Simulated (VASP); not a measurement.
# SiBrClF₂: constrained RPA: how the levels kept from screening move one pair's Coulomb integrals

SiBrClF₂, molecule in box, 5 atoms in the cell. PBE, constrained RPA for the effective Coulomb interaction; PAW potentials F_GW, Si_GW, Cl_GW, Br_GW (PBE set).

Room added around the molecule (Å): 8; Target states: HOMO and LUMO; Empty bands asked for: 373; Cutoff of the response function (eV): 80.

## Input

INCAR.step1:
```
  ALGO = Normal
  EDIFF = 1E-7
  ENCUT = 490
  GGA = PE
  ISMEAR = -1
  LASPH = True
  LCHARG = False
  LWAVE = True
  NELM = 150
  PREC = Accurate
  SIGMA = 0.02
```

INCAR.step2, as INCAR.step1 but for:
```
- NELM = 150
+ LOPTICS = True
+ NBANDS = 389
+ NELM = 40
+ NELMIN = 12
```

INCAR.step3:
```
  ALGO = CRPA
  ENCUT = 490
  ENCUTGW = 80
  GGA = PE
  ISMEAR = -1
  LASPH = True
  LCHARG = False
  LOCALIZED_BASIS = BLOCH
  LWAVE = False
  NBANDS = 392
  NTARGET_STATES = 16 17
  PREC = Accurate
  PRECFOCK = Fast
  SIGMA = 0.02
```

INCAR.step4, as INCAR.step3 but for:
```
+ NCRPA_BANDS = 16 17
```

INCAR.step5 to INCAR.step6 change the same tag again: NCRPA_BANDS = 15 16 17 18, 14 15 16 17 18 19.

KPOINTS:
```
k-points
0
Gamma
  1 1 1
```

POSCAR:
```
SiBrClF2
1.0
   10.5300000000      0.0000000000      0.0000000000
    0.0000000000     10.9400000000      0.0000000000
    0.0000000000      0.0000000000     10.7800000000
F Si Cl Br
2 1 1 1
Direct
    0.6200332400      0.3654250500      0.5072449000
    0.4314957200      0.4453702000      0.6291372900
    0.4984472900      0.4483500900      0.4988589900
    0.3799667600      0.3789716600      0.3708627100
    0.5545916400      0.6345749500      0.4559183600
```

Commands (each step's output is kept before the next begins):
```
cat potpaw_PBE.64/F_GW/POTCAR potpaw_PBE.64/Si_GW/POTCAR potpaw_PBE.64/Cl_GW/POTCAR potpaw_PBE.64/Br_GW/POTCAR > POTCAR
cp INCAR.step1 INCAR
mpirun -np 4 vasp_std > vasp.out
cp INCAR.step2 INCAR
mpirun -np 4 vasp_std > vasp.out
cp INCAR.step3 INCAR
mpirun -np 4 vasp_std > vasp.out
rm WFULL*.tmp
cp INCAR.step4 INCAR
mpirun -np 4 vasp_std > vasp.out
rm WFULL*.tmp
cp INCAR.step5 INCAR
mpirun -np 4 vasp_std > vasp.out
rm WFULL*.tmp
cp INCAR.step6 INCAR
mpirun -np 4 vasp_std > vasp.out
```

## Result

- Smallest screened Coulomb mean in the table (eV): 6.09
- Largest (eV): 6.13

The same integrals with different levels kept from screening:

| Transitions left out of the screening | Number of target states | Screened Coulomb mean (eV) | Screened exchange between states (eV) | Bare exchange between states (eV) |
|---|---|---|---|---|
| nothing | 2 | 6.09 | 0.16 | 0.23 |
| HOMO and LUMO (bands 16 to 17) | 2 | 6.10 | 0.17 | 0.23 |
| HOMO-1 to LUMO+1 (bands 15 to 18) | 2 | 6.10 | 0.17 | 0.23 |
| HOMO-2 to LUMO+2 (bands 14 to 19) | 2 | 6.13 | 0.17 | 0.23 |

Target levels:

| Band | Energy (eV) | Occupation |
|---|---|---|
| 16 | -7.38 | 1.00 |
| 17 | -1.10 | 0.00 |

Limits: another level lies only 0.11 eV from the targets, so small changes of the settings can swap it in.

VASP 6.6.1 took 178 s on 4 cores (Intel Xeon 6975P-C (Granite Rapids)), a shared host.
